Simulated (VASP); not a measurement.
Calculation: LDA (Ceperley-Alder, Perdew-Zunger), VASP's LDA PAW potentials (set 64) (plane waves; VASP 6.6.1).

VASP input:

INCAR:
```
# general
SYSTEM   =  Cd atom
PREC     =  Normal
ENCUT    =  520
LREAL    =  .False.   # projection in real space or not
LASPH    =  .True.
ISYM     =  0

# electronic loop
EDIFF    =  1E-6
NELM     =  100
ALGO     =  Normal   # blocked Davidson
LMAXMIX  =  4   # l cut-off of mixed one-centre charges

# smearing
ISMEAR   =  0   # Gaussian
SIGMA    =  0.01   # width (eV)

# spin
ISPIN    =  2
MAGMOM   =  0
NUPDOWN  =  0

# output
LWAVE    =  .True.
LCHARG   =  .False.
LORBIT   =  10
```

**KPOINTS**
```
Automatic mesh
0
Gamma
1 1 1
0 0 0
```

**POSCAR**
```
Cd atom
1
   12.0000000000     0.0000000000     0.0000000000
    0.0000000000    12.5000000000     0.0000000000
    0.0000000000     0.0000000000    13.0000000000
Cd
1
Direct
  0.0000000000   0.0000000000   0.0000000000
```

POTCAR, in this order: Cd (LDA.64 set). Program: vasp_gam.

Output of the run:

**OSZICAR**
```
       N       E                     dE             d eps       ncg     rms          rms(c)
DAV:   1     0.130364318462E+03    0.13036E+03   -0.18504E+03    40   0.593E+02
DAV:   2     0.337235534202E+02   -0.96641E+02   -0.95143E+02    76   0.741E+01
DAV:   3     0.132001820925E+01   -0.32404E+02   -0.32343E+02    46   0.107E+02
DAV:   4    -0.342327754424E-03   -0.13204E+01   -0.13201E+01    40   0.276E+01
DAV:   5    -0.379423037589E-02   -0.34519E-02   -0.34519E-02    40   0.126E+00    0.808E-02
DAV:   6    -0.376540989805E-02    0.28820E-04   -0.22029E-04    40   0.121E-01    0.395E-02
DAV:   7    -0.382502104799E-02   -0.59611E-04   -0.82159E-06    40   0.318E-02    0.146E-02
DAV:   8    -0.383291969524E-02   -0.78986E-05   -0.23032E-07    40   0.556E-03    0.377E-03
DAV:   9    -0.384000628196E-02   -0.70866E-05   -0.30766E-07    40   0.634E-03    0.986E-04
DAV:  10    -0.384062452076E-02   -0.61824E-06   -0.74376E-09    24   0.802E-04
   1 F= -.38406245E-02 E0= -.38406245E-02  d E =-.119889E-21  mag=     0.0000
```

**OUTCAR**
```
------------------------ aborting loop because EDIFF is reached ----------------------------------------
  FORCE on cell =-STRESS in cart. coord.  units (eV):
  Direction    XX          YY          ZZ          XY          YZ          ZX
  --------------------------------------------------------------------------------------
  Total        0.0006933     -0.0049850     -0.0026976      0.0000000      0.0000040      0.0000022
  in kB        0.0005696     -0.0040958     -0.0022164      0.0000000      0.0000033      0.0000018
  external PRESSURE =      -0.0019142 kB  Pullay stress =       0.0000000 kB
  volume of cell :     1950.00
      direct lattice vectors                 reciprocal lattice vectors
    12.000000000  0.000000000  0.000000000     0.083333333  0.000000000  0.000000000
     0.000000000 12.500000000  0.000000000     0.000000000  0.080000000  0.000000000
     0.000000000  0.000000000 13.000000000     0.000000000  0.000000000  0.076923077
 POSITION                                       TOTAL-FORCE (eV/Angst)
 -----------------------------------------------------------------------------------
      0.00000      0.00000      0.00000         0.000001      0.000007     -0.000011
 -----------------------------------------------------------------------------------
    total drift:                                0.000001      0.000007     -0.000011
  FREE ENERGIE OF THE ION-ELECTRON SYSTEM (eV)
  ---------------------------------------------------
  free  energy   TOTEN  =        -0.0038406245 eV

  energy  without entropy=       -0.0038406245  energy(sigma->0) =       -0.00384062

 total charge

# of ion       s       p       d       tot
------------------------------------------
    1        0.794   0.000   9.510  10.303

 magnetization (x)

# of ion       s       p       d       tot
------------------------------------------
    1        0.000   0.000   0.000   0.000
```
(Selected blocks of OUTCAR.)

The atom is in its closed-shell ground state (4d¹⁰ 5s², no moment).

The cell is a free atom in a box.
